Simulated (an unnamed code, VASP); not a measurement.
# HfSi: VASP beside the unnamed code

Wanted: the spread between two codes on one cell, functional and k mesh. The cell is generated by rule, not measured, and may not be a known phase. The cell is taken from a series of runs on this material, whose earlier steps may have relaxed, scaled, displaced or heated it; both programs get it as it stands.

Main program and level: unnamed code; plane waves, with VASP 6.6.1 beside it; r2SCAN.

The structure was built from a prototype and need not be the compound's stable phase.

## Step 1: The starting structure

Symmetry: F-43m, No. 216, cubic system. Conventional cell: a = 5.774 Å, b = 5.774 Å, c = 5.774 Å, α = 90.00°, β = 90.00°, γ = 90.00°. Nearest to Hf lie 4 Si at 2.50 Å. Nearest to Si lie 4 Hf at 2.50 Å. Farther neighbours are not listed.

## Step 2: unnamed code: single point, r2SCAN

The unnamed code runs on its default PAW (the set named soft_2) files.

A single point takes one fixed geometry, so differences don't come from the geometry; what else differs is listed under the comparison.

input.yaml reads:

```yaml
crystal:
  lattice:
    - [0.0, 2.88721, 2.88721]
    - [2.88721, 0.0, 2.88721]
    - [2.88721, 2.88721, 0.0]
  atoms:
    - { symbol: Hf, position: [0.0, 0.0, 0.0] }
    - { symbol: Si, position: [0.25, 0.25, 0.25] }
kpoints:
  mp_grid: { grid: [6, 6, 6] }
hamiltonian:
  xc: r2scan
scf:
  occupations: { method: gaussian, width: 0.1 }
output:
  forces: true
  stress: true
  eigenvalues: true
```

On the command line:

```sh
$ dft run input.yaml --threads 4 --pin off --max-ram 7168MiB --backend cpu --events-out ev --progress --plain --runs-dir out
```

Numbers of over 12 decimals in the logs are rounded to 6 here.

Log:

```text
Engine: dft, x86_64-unknown-linux-gnu
Pseudopotentials: kind: paw
Pseudopotential: Hf, paw, valence charge 26, recommended cutoff 500 eV (meta_gga), Hf.paw
Pseudopotential: Si, paw, valence charge 4, recommended cutoff 500 eV (meta_gga), Si.paw
Functional definition: r2SCAN
  parameter k0 = 0.174
  parameter k1 = 0.065
  parameter a1 = 4.9479
  exchange = r2scan_x(k0 = k0, k1 = k1, a1 = a1)
  correlation = r2scan_c
Crystal: 2 atoms, lattice volume = 48.135 Å³
Basis set: ecut = 500 eV, 1243 PW (Γ), exchange–correlation on 120×120×120 points (64 copies of the dense FFT grid, shifted against one another)
Bands: 19, of which v1, the nominal top of the filled ones, is band 15 counted from 1 (14 counted from 0)
Symmetry: 24 space group operations
Space group: F-43m (ITA 216), of the structure as read, at distance tolerance 3.6e-5 Å
k-points: 16 of 216 (time reversal used)
Non-local potential: Hf, projectors of the file, l = 0: 3, l = 1: 2, l = 2: 2, l = 3: 3
Non-local potential: Si, projectors of the file, l = 0: 2, l = 1: 2, l = 2: 2
PAW form: soft (Blöchl's): semilocal exchange-correlation on the pseudo side does not see the compensation charge
PAW frozen core: Hf, regenerated for the run's functional (the file was generated under x = pbe(κ = 0.804, μ = 0.219515), c = pbe(β = 0.066725))
PAW frozen core: Si, regenerated for the run's functional (the file was generated under x = pbe(κ = 0.804, μ = 0.219515), c = pbe(β = 0.066725))
PAW one-centre angular grid: Hf, 974 points (default); XC on 160 Gauss nodes
PAW one-centre angular grid: Si, 302 points (default); XC on 160 Gauss nodes
Initial density: superposition of atomic densities (neutral atoms: chi_scale 0, normalization atom), corrected by the library's trained network
Initial wavefunctions: pseudopotential atomic-orbital guess
Functional: x = r2scan, c = r2scan; τ floored in thin density (d = 2e-4 eV/Å³)
SCF iter   1: F=—  HF=-16370.957719 eV  |F-HF|=—  |Δ(HF+E_count)|=         —  Δρ=7.17e-3  dr2=2.90e-2  dr2_τ=3.26e-2  ethr=1.77e-3  ⟨swp⟩=5.2  Hψ=1369  notcnv=0
preconditioner: auto → none  [insulator: Δε(μ)=0.166 eV  Ē_g=12.033 eV  σ=0.100 eV  W_gap=0.54  n_scr=14 (ndim 8)  ℏωp=25.1 eV  f_vac=0.001  D(μ)=0.51/eV (n_scr^D=0)  ε∞_Penn≈5.4]
SCF iter   2: F=—  HF=-16370.963804 eV  |F-HF|=—  |Δ(HF+E_count)|=   6.08e-3  Δρ=3.36e-3  dr2=4.30e-3  dr2_τ=1.11e-3  ethr=9.68e-5  ⟨swp⟩=2.0  Hψ=736  notcnv=0
SCF iter   3: F=—  HF=-16370.963071 eV  |F-HF|=—  |Δ(HF+E_count)|=   7.33e-4  Δρ=1.69e-3  dr2=9.02e-4  dr2_τ=1.50e-4  ethr=1.43e-5  ⟨swp⟩=2.0  Hψ=545  notcnv=0
SCF iter   4: F=—  HF=-16370.963179 eV  |F-HF|=—  |Δ(HF+E_count)|=   1.08e-4  Δρ=7.90e-4  dr2=2.88e-4  dr2_τ=1.76e-5  ethr=3.01e-6  ⟨swp⟩=3.0  Hψ=529  notcnv=0
SCF iter   5: F=—  HF=-16370.963201 eV  |F-HF|=—  |Δ(HF+E_count)|=   2.25e-5  Δρ=1.14e-4  dr2=4.43e-6  dr2_τ=5.65e-7  ethr=9.61e-7  ⟨swp⟩=2.0  Hψ=369  notcnv=0
SCF iter   6: F=—  HF=-16370.963205 eV  |F-HF|=—  |Δ(HF+E_count)|=   3.73e-6  Δρ=2.09e-5  dr2=1.18e-7  dr2_τ=1.19e-8  ethr=1.48e-8  ⟨swp⟩=2.1  Hψ=523  notcnv=0
SCF iter   7: F=-16370.963205 eV  HF=-16370.963205 eV  |F-HF|=2.76e-10  |Δ(HF+E_count)|=   1.33e-7  Δρ=2.95e-6  dr2=2.78e-9  dr2_τ=4.87e-10  ethr=3.33e-10  ⟨swp⟩=5.3  Hψ=1380  notcnv=0
SCF 1 converged in 7 iterations: F = -16370.963205 eV  dr2 = 2.78e-9
  greatest PAW one-centre occupation: 0.998 electrons in one spin orbital (limit 2), on the Hf atom at site 0 (counted from 0), in its partial waves of l = 3
SCF converged after 7 iterations
Free energy (F): -16370.963205 eV
Harris-Foulkes:  -16370.963205 eV  (|F-HF|=2.76e-10)
Internal energy: -16370.960764 eV  (E = F + TS)
E sigma→0 (E₀):  -16370.961985 eV
Entropy (-TS):   -0.002441 eV (-1.220 meV/atom)
Fermi energy:    10.725687 eV
--- Per-component energies (eV) ---
  E_band       = -189.087944
  E_kinetic    = 466.588841
  E_local      = -6765.400602  (includes V_loc(G=0)·N_el)
  E_nonlocal   = -1220.994593
  E_hartree    = 3119.465541
  E_xc         = -335.133856
  E_vxc        = -343.047327  (∫ρ·V_xc dr)
  E_paw        = -7471.849076  (= ΣΔE_a)
  E_vpaw       = 1418.534610  (= ΣTr[D̂ρ^β])
  E_aug_tail   = 0.000004  (compensation charges beyond the density's cutoff)
  E_vtau       = 16.296216  (kinetic-family band-sum trace: ∫τ·v_τ [+ j·A + Jᵃ·Aᵃ] dr)
  E_ewald      = -4163.882111
  E_core_change = 0.245089  (= ΣΔE_core)
  E_smearing   = -0.002441  (= −TS)
  E_closure    = -0.000000  (closes the sum)
  Σ components = -16370.963205   (vs F -16370.963205, Δ=0.00e0)
--- Forces (eV/Å), atoms counted from 1 ---
  atom   1  Hf     0.00000000    -0.00000000     0.00000000
  atom   2  Si     0.00000000    -0.00000000     0.00000000
  max |Σ_I F_I| component: 4.63e-16 eV/Å
--- Stress (GPa, compression-positive) ---
       11.822024      -0.000000      -0.000000
       -0.000000      11.822024       0.000000
        0.000000       0.000000      11.822024
  P = ⅓ Tr σ = 11.8220 GPa (118.220 kbar)
--- Band table (eV; the first three rows and the last of 16) ---
  k-point 0: bands = [... 11 lower, 1.6503, 9.0939, 9.0939, 9.0939, 12.7231, 12.7231, 16.1177, 18.3662]
  k-point 1: bands = [... 11 lower, 2.0081, 8.6479, 9.2538, 9.2538, 12.5817, 12.5817, 16.5532, 17.4281]
  k-point 2: bands = [... 11 lower, 2.8572, 7.9297, 9.4814, 9.4814, 12.7917, 12.7917, 14.2606, 17.2675]
  k-point 15: bands = [... 11 lower, 4.0989, 7.6659, 9.3156, 10.4524, 10.8947, 12.8101, 13.7958, 14.6073]
```

Wall time 0.81 s (4 threads of AMD EPYC 9R45 (Zen 5), shared host); peak memory 0.5 GiB.

The run ends at a pressure of 11.82 GPa.

## Step 3: VASP: single point, r2SCAN

The same cell, functional, mesh and smearing now go to VASP, with its own data sets.

Lines of VASP's logs that name or quote its potential files are left out.

INCAR reads:

```
SYSTEM = HfSi
PREC = Accurate
ENCUT = 550
EDIFF = 1E-06
NELM = 120
ISMEAR = 0
SIGMA = 0.1
LREAL = .FALSE.
ALGO = Normal
METAGGA = R2SCAN
LASPH = .TRUE.
NBANDS = 13
LORBIT = 11
LWAVE = .FALSE.
LCHARG = .FALSE.
ISIF = 2
GGA_COMPAT = .FALSE.
LMIXTAU = .TRUE.
```

POSCAR reads:

```
HfSi
1.0
    0.0000000000      2.8872100000      2.8872100000
    2.8872100000      0.0000000000      2.8872100000
    2.8872100000      2.8872100000      0.0000000000
Hf Si
1 1
Direct
    0.0000000000      0.0000000000      0.0000000000
    0.2500000000      0.2500000000      0.2500000000
```

KPOINTS reads:

```
Automatic mesh
0
Gamma
6 6 6
0 0 0
```

The projector-augmented-wave data sets are Hf_pv and Si (PBE family, release 64).

On the command line:

```sh
$ mpirun -np 1 vasp_std
```

Log:

```text
[banner, memory and clock lines left out]
running    1 mpi-ranks, on    1 nodes
 distrk:  each k-point on    1 cores,    1 groups
 distr:  one band on    1 cores,    1 groups

 POSCAR found type information on POSCAR HfSi
 POSCAR found :  2 types and       2 ions
|                                                                             |
|               ----> ADVICE to this user running VASP <----                  |
|                                                                             |
|     You enforced a specific xc type in the INCAR file but a different       |
|     [... a line on the potential file left out ...]
|     I HOPE YOU KNOW WHAT YOU ARE DOING!                                     |
|                                                                             |

 LDA part: xc-table for (None), standard interpolation
 POSCAR, INCAR and KPOINTS ok, starting setup
 FFT: planning ... GRIDC
 FFT: planning ... GRID_SOFT
 FFT: planning ... GRID
 WAVECAR not read
 entering main loop
       N       E                     dE             d eps       ncg     rms          rms(c)
DAV:   1    -0.118244145552E+02   -0.11824E+02   -0.72665E+03   416   0.101E+03
DAV:   2    -0.553909987455E+02   -0.43567E+02   -0.41074E+02   529   0.193E+02
DAV:   3    -0.569415224599E+02   -0.15505E+01   -0.15307E+01   536   0.262E+01
DAV:   4    -0.569625101413E+02   -0.20988E-01   -0.20979E-01   511   0.381E+00
DAV:   5    -0.569628850206E+02   -0.37488E-03   -0.37487E-03   549   0.480E-01    0.492E+01
DAV:   6    -0.525731787509E+02    0.43897E+01   -0.23137E+00   476   0.102E+01    0.301E+01
DAV:   7    -0.532272504821E+02   -0.65407E+00   -0.16150E+00   496   0.755E+00    0.171E+00
DAV:   8    -0.524950618150E+02    0.73219E+00   -0.67605E-01   456   0.683E+00    0.478E+00
DAV:   9    -0.527712447888E+02   -0.27618E+00   -0.46286E-01   416   0.534E+00    0.102E+00
DAV:  10    -0.527361036864E+02    0.35141E-01   -0.23340E-02   451   0.139E+00    0.606E-01
DAV:  11    -0.527298500628E+02    0.62536E-02   -0.22137E-02   456   0.137E+00    0.370E-01
DAV:  12    -0.527620835541E+02   -0.32233E-01   -0.38615E-02   426   0.112E+00    0.178E-01
DAV:  13    -0.527593754396E+02    0.27081E-02   -0.23612E-03   506   0.400E-01    0.305E-01
DAV:  14    -0.527605352449E+02   -0.11598E-02   -0.77815E-03   426   0.711E-01    0.193E-01
DAV:  15    -0.527617872246E+02   -0.12520E-02   -0.23224E-03   431   0.355E-01    0.617E-02
DAV:  16    -0.527619962060E+02   -0.20898E-03   -0.14221E-04   531   0.815E-02    0.691E-02
DAV:  17    -0.527620827107E+02   -0.86505E-04   -0.47309E-04   421   0.170E-01    0.617E-02
DAV:  18    -0.527621998792E+02   -0.11717E-03   -0.14673E-04   426   0.911E-02    0.143E-02
DAV:  19    -0.527622336285E+02   -0.33749E-04   -0.36435E-05   416   0.505E-02    0.319E-02
DAV:  20    -0.527622312244E+02    0.24040E-05   -0.25285E-06   501   0.150E-02    0.206E-02
DAV:  21    -0.527622334172E+02   -0.21928E-05   -0.23251E-06   436   0.111E-02    0.347E-03
DAV:  22    -0.527622342406E+02   -0.82335E-06   -0.84580E-07   303   0.855E-03
   1 F= -.52762234E+02 E0= -.52761057E+02  d E =-.235350E-02
```

From OUTCAR (step 3):

```text
ion  position               nearest neighbor table
   1  0.000  0.000  0.000-   2 2.50   2 2.50   2 2.50   2 2.50
   2  0.250  0.250  0.250-   1 2.50   1 2.50   1 2.50   1 2.50

  LATTYP: Found a face centered cubic cell.
 ALAT       =     5.7744200000

 Subroutine GETGRP returns: Found 24 space group operations
 (whereof 24 operations were pure point group operations)

The static configuration has the point symmetry T_d .

 Found     16 irreducible k-points:

   k-points           NKPTS =     16   k-points in BZ     NKDIM =     16   number of bands    NBANDS=     13

   dimension x,y,z NGX =    32 NGY =   32 NGZ =   32
   dimension x,y,z NGXF=    64 NGYF=   64 NGZF=   64

   ENCUT  =  550.0 eV  40.42 Ry    6.36 a.u.   7.81  7.81  7.81*2*pi/ulx,y,z

   NELECT =      14.0000    total number of electrons

 k-points in reciprocal lattice and weights: Automatic mesh
   0.00000000  0.00000000  0.00000000       0.005
   0.16666667  0.00000000  0.00000000       0.037
   0.33333333  0.00000000  0.00000000       0.037
   0.50000000  0.00000000  0.00000000       0.019
   0.16666667  0.16666667  0.00000000       0.028
   0.33333333  0.16666667  0.00000000       0.111
   0.50000000  0.16666667  0.00000000       0.111
  -0.33333333  0.16666667  0.00000000       0.111
  -0.16666667  0.16666667  0.00000000       0.056
[...]
-0.33333333  0.33333333  0.16666667       0.111
  -0.33333333  0.50000000  0.16666667       0.056

 average (electrostatic) potential at core
       1 -44.3592       2 -86.6128

 E-fermi :   3.5783

 k-point     1 :       0.0000    0.0000    0.0000
  band No.  band energies     occupation
    ...
      3     -28.1167      2.00000
      4      -5.5313      2.00000
      5       1.9582      2.00000
      6       1.9582      2.00000
      7       1.9582      2.00000
      8       5.5882      0.00000
      9       5.5882      0.00000
     10       8.9665      0.00000
     11      11.2329      0.00000
     12      11.2329      0.00000
    ...

 k-point     2 :       0.1667    0.0000    0.0000
  band No.  band energies     occupation
    ...
      3     -28.1195      2.00000
      4      -5.1679      2.00000
      5       1.5098      2.00000
      6       2.1169      2.00000
      7       2.1169      2.00000
      8       5.4465      0.00000
      9       5.4465      0.00000
     10       9.4060      0.00000
     11      10.2815      0.00000
     12      11.5034      0.00000
    ...

 k-point     3 :       0.3333    0.0000    0.0000
  band No.  band energies     occupation
    ...
      3     -28.1250      2.00000
      4      -4.3075      2.00000
      5       0.7849      2.00000
      6       2.3438      2.00000
      7       2.3438      2.00000
      8       5.6553      0.00000
      9       5.6553      0.00000
     10       7.1117      0.00000
     11      10.1150      0.00000
     12      10.1150      0.00000
    ...

  Total        3.5177802      3.5177802      3.5177802      0.0000000      0.0000000      0.0000000
  in kB      117.0884794    117.0884794    117.0884794      0.0000000      0.0000000      0.0000000
  external PRESSURE =     117.0884794 kB  Pullay stress =       0.0000000 kB

  energy-cutoff  :      550.00
  volume of cell :       48.14
      direct lattice vectors                 reciprocal lattice vectors
     0.000000000  2.887210000  2.887210000    -0.173177566  0.173177566  0.173177566
     2.887210000  0.000000000  2.887210000     0.173177566 -0.173177566  0.173177566
     2.887210000  2.887210000  0.000000000     0.173177566  0.173177566 -0.173177566

 POSITION                                       TOTAL-FORCE (eV/Angst)
 -----------------------------------------------------------------------------------
      0.00000      0.00000      0.00000         0.000000     -0.000000      0.000000
      1.44361      1.44361      1.44361        -0.000000      0.000000     -0.000000
 -----------------------------------------------------------------------------------
    total drift:                                0.000000      0.000000      0.000000

  FREE ENERGIE OF THE ION-ELECTRON SYSTEM (eV)
  ---------------------------------------------------
  free  energy   TOTEN  =       -52.7622342406 eV

  energy  without entropy=      -52.7598807361  energy(sigma->0) =      -52.76105749

 total charge
# of ion       s       p       d       tot
------------------------------------------
    1        0.372   6.419   1.596   8.387
    2        0.812   1.119   0.000   1.931
--------------------------------------------------
tot          1.184   7.537   1.596  10.318

[... 3 further parts left out ...]
```

The k-mesh is coarse for a metal. Harder data sets than Hf_pv exist (the GW ones), and pressures, volumes and forces can shift noticeably with them.

## Step 4: Differences

Known differences besides the potentials themselves: VASP keeps PBE cores, the unnamed code makes them for the functional; the data sets hold 30 valence electrons in the unnamed code (on its default PAW (the set named soft_2) files) and 14 in VASP; the cutoff is 500 eV in the unnamed code and 550 eV in VASP. Total energies have different zeros and are not compared.

The two programs side by side:

```tsv
quantity	unnamed code	VASP	difference
pressure (GPa)	11.82	11.71	+0.11
```

## Step 5: Summary of results

| Item | Value |
| --- | --- |
| difference in pressure (single point, r2SCAN) | 0.11 GPa |

What this shows: The difference in pressure is 0.11 GPa (single point, r2SCAN), within the 1 GPa picked in this series as the mark of a large difference. The data sets hold unlike numbers of valence electrons (30 in the unnamed code and 14 in VASP), so part of the differences may come from the potentials. How closely two codes agree says nothing of how well the functional describes the real material.

[Lines on the potential files, build, host, timing and source positions are cut from VASP's logs without a mark.]

[Logs are printed without paths, hosts, clocks, repeated set-up lines and the standing remarks that a program may print on its own settings, such as how far it seeks lower states.]

[Hosts, paths, dates, database ids (printed as entryN), source tags and the programs' standing remarks are cut or masked in the printed files.]

[VASP runs that did not converge can be left out without a line of their own.]
